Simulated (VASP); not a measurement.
Calculation: AM05 GGA, VASP's PBE PAW potentials (set 64) (plane waves; VASP).

Input for VASP

**POSCAR**
```
ZnF2
4.7423850
  0.9999999185   0.0000000000   0.0000000000
  0.0000000000   0.9999999185   0.0000000000
  0.0000000000   0.0000000000   0.6633274587
Zn F
2 4
direct
  1.0000000000   1.0000000000   0.0000000000
  0.5000000000   0.5000000000   0.5000000000
  0.3039817094   0.3039817094   0.0000000000
  0.8039817094   0.1960182906   0.5000000000
  0.1960182906   0.8039817094   0.5000000000
  0.6960182906   0.6960182906   1.0000000000
```

**INCAR**
```
# general
SYSTEM =ZnF2
PREC   =Accurate
ENCUT  =520
LREAL  =.FALSE.
LASPH  =.TRUE.

# electronic loop
EDIFF  =1E-7
NELM   =100
ALGO   =Normal
LMAXMIX=4

# smearing
ISMEAR =-5

# functional
GGA    =AM

# ions
ISIF   =2

# output
LWAVE  =.FALSE.
LCHARG =.TRUE.
LORBIT =11
NEDOS  =601

# other
LEFG   =.TRUE.
```

### KPOINTS
```
Automatic mesh
0
gamma
  5 5 8
```

POTCAR, in this order: Zn F (PBE.64 set). Program: vasp_std.

The resulting files:

**OSZICAR**
```
       N       E                     dE             d eps       ncg     rms          rms(c)
DAV:   1     0.610547937965E+03    0.61055E+03   -0.27864E+04  1868   0.228E+03
DAV:   2     0.412669074207E+02   -0.56928E+03   -0.54743E+03  2088   0.544E+02
DAV:   3    -0.245370377767E+02   -0.65804E+02   -0.65423E+02  2182   0.195E+02
DAV:   4    -0.259618202842E+02   -0.14248E+01   -0.14238E+01  2077   0.312E+01
DAV:   5    -0.259751409336E+02   -0.13321E-01   -0.13320E-01  2175   0.293E+00    0.137E+01
DAV:   6    -0.236458513929E+02    0.23293E+01   -0.67281E+00  3011   0.463E+01    0.873E+00
DAV:   7    -0.237448665577E+02   -0.99015E-01   -0.20679E+00  1902   0.102E+01    0.536E+00
DAV:   8    -0.237771039179E+02   -0.32237E-01   -0.78382E-01  2963   0.198E+01    0.200E+00
DAV:   9    -0.237072754848E+02    0.69828E-01   -0.23283E-01  3220   0.154E+01    0.307E-01
DAV:  10    -0.237116535069E+02   -0.43780E-02   -0.71566E-02  2773   0.378E+00    0.263E-01
DAV:  11    -0.237112495960E+02    0.40391E-03   -0.79421E-03  2626   0.154E+00    0.110E-01
DAV:  12    -0.237113800000E+02   -0.13040E-03   -0.24306E-03  1997   0.373E-01    0.503E-02
DAV:  13    -0.237113249917E+02    0.55008E-04   -0.15844E-04  2624   0.212E-01    0.123E-02
DAV:  14    -0.237113242779E+02    0.71377E-06   -0.21917E-05  2583   0.140E-01    0.857E-03
DAV:  15    -0.237113241541E+02    0.12378E-06   -0.12360E-05  2494   0.622E-02    0.505E-03
DAV:  16    -0.237113239214E+02    0.23273E-06   -0.32858E-06  2147   0.153E-02    0.919E-04
DAV:  17    -0.237113239310E+02   -0.96143E-08   -0.39361E-08  1266   0.459E-03
   1 F= -.23711324E+02 E0= -.23711324E+02  d E =0.000000E+00
```

OUTCAR:
```
------------------------ aborting loop because EDIFF is reached ----------------------------------------
  FORCE on cell =-STRESS in cart. coord.  units (eV):
  Direction    XX          YY          ZZ          XY          YZ          ZX
  --------------------------------------------------------------------------------------
  Total        0.0004352      0.0004352     -0.0658331      0.0000000      0.0000000      0.0000000
  in kB        0.0098550      0.0098550     -1.4908589      0.0000000      0.0000000      0.0000000
  external PRESSURE =      -0.4903829 kB  Pullay stress =       0.0000000 kB
  volume of cell :       70.75
      direct lattice vectors                 reciprocal lattice vectors
     4.742384613  0.000000000  0.000000000     0.210864382  0.000000000  0.000000000
     0.000000000  4.742384613  0.000000000     0.000000000  0.210864382  0.000000000
     0.000000000  0.000000000  3.145754190     0.000000000  0.000000000  0.317888792
 POSITION                                       TOTAL-FORCE (eV/Angst)
 -----------------------------------------------------------------------------------
      0.00000      0.00000      0.00000        -0.000000      0.000000     -0.000000
      2.37119      2.37119      1.57288        -0.000000      0.000000     -0.000000
      1.44160      1.44160      0.00000         0.007896      0.007896      0.000000
      3.81279      0.92959      1.57288         0.007896     -0.007896     -0.000000
      0.92959      3.81279      1.57288        -0.007896      0.007896     -0.000000
      3.30079      3.30079      0.00000        -0.007896     -0.007896     -0.000000
 -----------------------------------------------------------------------------------
    total drift:                                0.000000      0.000000      0.000000
  FREE ENERGIE OF THE ION-ELECTRON SYSTEM (eV)
  ---------------------------------------------------
  free  energy   TOTEN  =       -23.7113239310 eV

  energy  without entropy=      -23.7113239310  energy(sigma->0) =      -23.71132393

 total charge

# of ion       s       p       d       tot
------------------------------------------
    1        0.334   0.351   9.942  10.628
    2        0.334   0.351   9.942  10.628
    3        1.734   4.351   0.000   6.085
    4        1.734   4.351   0.000   6.085
    5        1.734   4.351   0.000   6.085
    6        1.734   4.351   0.000   6.085
--------------------------------------------------
tot          7.606  18.106  19.885  45.596

 Electric field gradients after diagonalization (V/A^2)
 (convention: |V_zz| > |V_xx| > |V_yy|)
----------------------------------------------------------------------
 ion       V_xx      V_yy      V_zz     asymmetry (V_yy - V_xx)/ V_zz
----------------------------------------------------------------------
   1     -15.048    -4.447    19.495       0.544
   2     -15.048    -4.447    19.495       0.544
   3      65.083    27.973   -93.057       0.399
   4      65.083    27.973   -93.057       0.399
   5      65.083    27.973   -93.057       0.399
   6      65.083    27.973   -93.057       0.399
```
(Selected blocks of OUTCAR.)

The compound is ZnF2 in the rutile structure. It was relaxed first.
